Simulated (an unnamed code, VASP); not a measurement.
# InSe: VASP beside the unnamed code, part 3 of 3

Aim: how closely do two programs agree when they are given the same cell, functional and k mesh? The cell is taken from a series of runs on this material, whose earlier steps may have relaxed, scaled, displaced or heated it; both programs get it as it stands.

VASP 6.6.1 and the unnamed code.

So far: The structure; the unnamed code: zone-centre phonons, PBEsol; VASP: zone-centre phonons, PBEsol.

## 3. VASP: zone-centre phonons, PBEsol (continued)

Level of this step: PBEsol; plane waves and PAW (In_d, Se) (VASP).

Numbers of over 12 decimals in the logs are rounded to 6 here.

Parts of OUTCAR (step 3):

```text
ion  position               nearest neighbor table
   1  0.330  0.661  0.363-   3 2.65   3 2.67   3 2.67   2 2.78
   2  0.330  0.661  0.282-   4 2.65   4 2.67   4 2.67   1 2.78
   3  0.670  0.339  0.399-   1 2.65   1 2.67   1 2.67
   4  0.670  0.339  0.246-   2 2.65   2 2.67   2 2.67

  LATTYP: Found a base centered orthorhombic cell.
 ALAT       =     4.1958903663
 B/A-ratio  =     1.6495721977
 C/A-ratio  =     8.1269902269

 Subroutine GETGRP returns: Found  4 space group operations
 (whereof  2 operations were pure point group operations)

The static configuration has the point symmetry C_1h.
 The point group associated with its full space group is C_2v.

 Found     25 irreducible k-points:

   k-points           NKPTS =     25   k-points in BZ     NKDIM =     25   number of bands    NBANDS=     25

   dimension x,y,z NGX =    32 NGY =   30 NGZ =  250
   dimension x,y,z NGXF=    64 NGYF=   60 NGZF=  500

   ENCUT  =  500.0 eV  36.75 Ry    6.06 a.u.   7.65  7.38 62.17*2*pi/ulx,y,z

   NELECT =      38.0000    total number of electrons

 k-points in reciprocal lattice and weights: Automatic mesh
   0.00000000  0.00000000  0.00000000       0.012
   0.11111111  0.00000000  0.00000000       0.049
   0.22222222  0.00000000  0.00000000       0.049
   0.33333333 -0.00000000  0.00000000       0.049
   0.44444444  0.00000000  0.00000000       0.049
   0.00000000  0.11111111  0.00000000       0.025
   0.11111111  0.11111111  0.00000000       0.049
   0.22222222  0.11111111  0.00000000       0.049
   0.33333333  0.11111111  0.00000000       0.049
[...]
0.00000000  0.44444444  0.00000000       0.025
   0.11111111  0.44444444  0.00000000       0.025

 average (electrostatic) potential at core
       1-104.0585       2-104.0585       3 -61.0442       4 -61.0442

  Total       -2.1008709     -0.6075083      0.0208493      0.0000000      0.0000000      0.0000000
  in kB       -6.7977703     -1.9657096      0.0674620      0.0000000      0.0000000      0.0000000
  external PRESSURE =      -2.8986726 kB  Pullay stress =       0.0000000 kB

  energy-cutoff  :      500.00
  volume of cell :      495.16
      direct lattice vectors                 reciprocal lattice vectors
     4.195890366  0.000000000  0.000000000     0.238328439  0.144478938  0.000000000
    -2.097945183  3.460712046  0.000000000     0.000000000  0.288957875  0.000000000
     0.000000000  0.000000000 34.099960000     0.000000000  0.000000000  0.029325548

 POSITION                                       TOTAL-FORCE (eV/Angst)
 -----------------------------------------------------------------------------------
     -0.00000      2.28711     12.38974         0.000000     -0.000843     -0.019287
     -0.00000      2.28711      9.61026         0.000000     -0.000843      0.019287
      2.09795      1.17360     13.61596        -0.000000      0.000843      0.018583
      2.09795      1.17360      8.38404        -0.000000      0.000843     -0.018583
 -----------------------------------------------------------------------------------
    total drift:                                0.000017     -0.001412      0.000014

 Eigenvectors and eigenvalues of the dynamical matrix
 ----------------------------------------------------

   1 f  =    6.514406 THz    40.931222 2PiTHz  217.297203 cm-1    26.941407 meV
             X         Y         Z           dx          dy          dz
     -0.000000  2.287112 12.389743    -0.000000    0.037478    0.599426
     -0.000000  2.287112  9.610257    -0.000000    0.037478   -0.599426
      2.097945  1.173600 13.615962     0.000000   -0.045355   -0.370441
      2.097945  1.173600  8.384038     0.000000   -0.045355    0.370441

   2 f  =    5.636367 THz    35.414339 2PiTHz  188.008968 cm-1    23.310131 meV
             X         Y         Z           dx          dy          dz
     -0.000000  2.287112 12.389743    -0.000000    0.077347    0.444681
     -0.000000  2.287112  9.610257     0.000000   -0.077347    0.444681
      2.097945  1.173600 13.615962     0.000000   -0.102002   -0.534670
      2.097945  1.173600  8.384038    -0.000000    0.102002   -0.534670

   3 f  =    5.080529 THz    31.921908 2PiTHz  169.468220 cm-1    21.011372 meV
             X         Y         Z           dx          dy          dz
     -0.000000  2.287112 12.389743    -0.000000    0.450582   -0.059321
     -0.000000  2.287112  9.610257    -0.000000    0.450582    0.059321
      2.097945  1.173600 13.615962     0.000000   -0.541483    0.015892
      2.097945  1.173600  8.384038     0.000000   -0.541483   -0.015892

   4 f  =    4.991296 THz    31.361235 2PiTHz  166.491697 cm-1    20.642330 meV
             X         Y         Z           dx          dy          dz
     -0.000000  2.287112 12.389743    -0.452561   -0.000000    0.000000
     -0.000000  2.287112  9.610257    -0.452561   -0.000000   -0.000000
      2.097945  1.173600 13.615962     0.543313    0.000000   -0.000000
      2.097945  1.173600  8.384038     0.543313    0.000000    0.000000

   5 f  =    4.952228 THz    31.115763 2PiTHz  165.188529 cm-1    20.480758 meV
             X         Y         Z           dx          dy          dz
     -0.000000  2.287112 12.389743    -0.000000    0.432374   -0.082099
     -0.000000  2.287112  9.610257     0.000000   -0.432374   -0.082099
      2.097945  1.173600 13.615962     0.000000   -0.544677    0.098178
      2.097945  1.173600  8.384038    -0.000000    0.544677    0.098178

   6 f  =    4.851055 THz    30.480075 2PiTHz  161.813766 cm-1    20.062341 meV
             X         Y         Z           dx          dy          dz
     -0.000000  2.287112 12.389743    -0.434671   -0.000000    0.000000
     -0.000000  2.287112  9.610257     0.434671    0.000000    0.000000
      2.097945  1.173600 13.615962     0.557728    0.000000   -0.000000
      2.097945  1.173600  8.384038    -0.557728   -0.000000   -0.000000

   7 f  =    3.097000 THz    19.459027 2PiTHz  103.304811 cm-1    12.808158 meV
             X         Y         Z           dx          dy          dz
     -0.000000  2.287112 12.389743     0.000000    0.010505    0.370363
     -0.000000  2.287112  9.610257     0.000000    0.010505   -0.370363
      2.097945  1.173600 13.615962    -0.000000   -0.014162    0.602097
      2.097945  1.173600  8.384038    -0.000000   -0.014162   -0.602097

   8 f  =    1.143136 THz     7.182533 2PiTHz   38.130899 cm-1     4.727627 meV
             X         Y         Z           dx          dy          dz
     -0.000000  2.287112 12.389743    -0.557728    0.000000   -0.000000
     -0.000000  2.287112  9.610257     0.557728   -0.000000   -0.000000
      2.097945  1.173600 13.615962    -0.434671    0.000000   -0.000000
      2.097945  1.173600  8.384038     0.434671   -0.000000   -0.000000

   9 f  =    1.096465 THz     6.889290 2PiTHz   36.574122 cm-1     4.534611 meV
             X         Y         Z           dx          dy          dz
     -0.000000  2.287112 12.389743    -0.000000   -0.554105    0.004021
     -0.000000  2.287112  9.610257     0.000000    0.554105    0.004021
      2.097945  1.173600 13.615962    -0.000000   -0.439207    0.006976
      2.097945  1.173600  8.384038     0.000000    0.439207    0.006976

  10 f/i=    0.009571 THz     0.060136 2PiTHz    0.319253 cm-1     0.039582 meV
             X         Y         Z           dx          dy          dz
     -0.000000  2.287112 12.389743     0.000000   -0.543563   -0.000686
     -0.000000  2.287112  9.610257     0.000000   -0.543563    0.000686
      2.097945  1.173600 13.615962     0.000000   -0.452259   -0.000731
      2.097945  1.173600  8.384038     0.000000   -0.452259    0.000731

  11 f/i=    0.010915 THz     0.068582 2PiTHz    0.364088 cm-1     0.045141 meV
             X         Y         Z           dx          dy          dz
     -0.000000  2.287112 12.389743     0.543313    0.000000   -0.000000
     -0.000000  2.287112  9.610257     0.543313    0.000000   -0.000000
      2.097945  1.173600 13.615962     0.452561    0.000000   -0.000000
      2.097945  1.173600  8.384038     0.452561    0.000000   -0.000000

  12 f/i=    0.014621 THz     0.091866 2PiTHz    0.487703 cm-1     0.060467 meV
             X         Y         Z           dx          dy          dz
     -0.000000  2.287112 12.389743     0.000000    0.006127    0.543602
     -0.000000  2.287112  9.610257     0.000000   -0.006127    0.543602
      2.097945  1.173600 13.615962     0.000000    0.004428    0.452151
      2.097945  1.173600  8.384038     0.000000   -0.004428    0.452151

 ELASTIC MODULI CONTR FROM IONIC RELAXATION (kBar)
 Direction    XX          YY          ZZ          XY          YZ          ZX
 --------------------------------------------------------------------------------
 XX         -73.6838    -31.1193    -54.7433      0.0000      0.0000      0.0000
 YY         -31.1193    -77.7297    -52.3896      0.0000     -0.0000     -0.0000
 ZZ         -54.7433    -52.3896   -192.3470      0.0000     -0.0000      0.0000
 XY           0.0000      0.0000      0.0000    -14.2884     -0.0000      0.0000
 YZ           0.0000     -0.0000     -0.0000     -0.0000    -61.9091      0.0000
 ZX           0.0000     -0.0000      0.0000      0.0000      0.0000    -77.8656
 --------------------------------------------------------------------------------
```

## 4. Differences

Known differences besides the potentials themselves: fixed occupations in the unnamed code, narrow Gaussian smearing in VASP; the unnamed code cuts the interaction across the vacuum, VASP repeats the sheet without a dipole correction; the data sets hold 58 valence electrons in the unnamed code (on its PAW soft_1 files) and 38 in VASP; the cutoff is 420 eV in the unnamed code and 500 eV in VASP; the unnamed code makes its cores anew for this functional, VASP keeps those of its PBE data sets. Total energies have different zeros and are not compared.

The two programs side by side:

```csv
quantity,unnamed code,VASP,difference
optical mode 1 (cm⁻¹),35.5,36.6,-1.1
optical mode 2 (cm⁻¹),36.8,38.1,-1.3
optical mode 3 (cm⁻¹),103.1,103.3,-0.18 %
optical mode 4 (cm⁻¹),161.3,161.8,-0.34 %
optical mode 5 (cm⁻¹),164.7,165.2,-0.29 %
optical mode 6 (cm⁻¹),165.9,166.5,-0.37 %
optical mode 7 (cm⁻¹),168.9,169.5,-0.32 %
optical mode 8 (cm⁻¹),187.9,188.0,-0.06 %
optical mode 9 (cm⁻¹),216.7,217.3,-0.26 %
```

Modes are paired by rising frequency, not by their patterns, so a pair may set unlike modes beside each other; they are those without the splitting of longitudinal modes. Where the cell holds vacuum, a pressure given here is an average over it and none of the material.

## 5. Outcome

```json
{"r.m.s. difference of the optical zone-centre modes, each program's sorted by frequency (zone-centre phonons, PBEsol)": "0.70 cm⁻¹"}
```

**Reading.** The r.m.s. difference of the optical zone-centre modes, each program's sorted by frequency is 0.70 cm⁻¹ (zone-centre phonons, PBEsol). The data sets hold unlike numbers of valence electrons (58 in the unnamed code and 38 in VASP), so part of the differences may come from the potentials. How closely two codes agree says nothing of how well the functional describes the real material.

What the underlying runs cost (DFPT phonons, PBEsol, InSe, 4 atoms, k-mesh 9×9×1), on shared hosts:

| program | cutoff | hardware | wall time |
| --- | --- | --- | --- |
| VASP | 500 eV | 2 MPI ranks of Intel Xeon 6975P-C (Granite Rapids) | not given |
| unnamed code | 420 eV | 4 threads of Arm Neoverse V1 | 3 min |

[Lines on the potential files, build, host, timing and source positions are cut from VASP's logs without a mark.]

[Logs are printed without paths, hosts, clocks, repeated set-up lines and the standing remarks that a program may print on its own settings, such as how far it seeks lower states.]

[Hosts, paths, dates, database ids (printed as entryN), source tags and the programs' standing remarks are cut or masked in the printed files.]

[VASP runs that did not converge can be left out without a line of their own.]
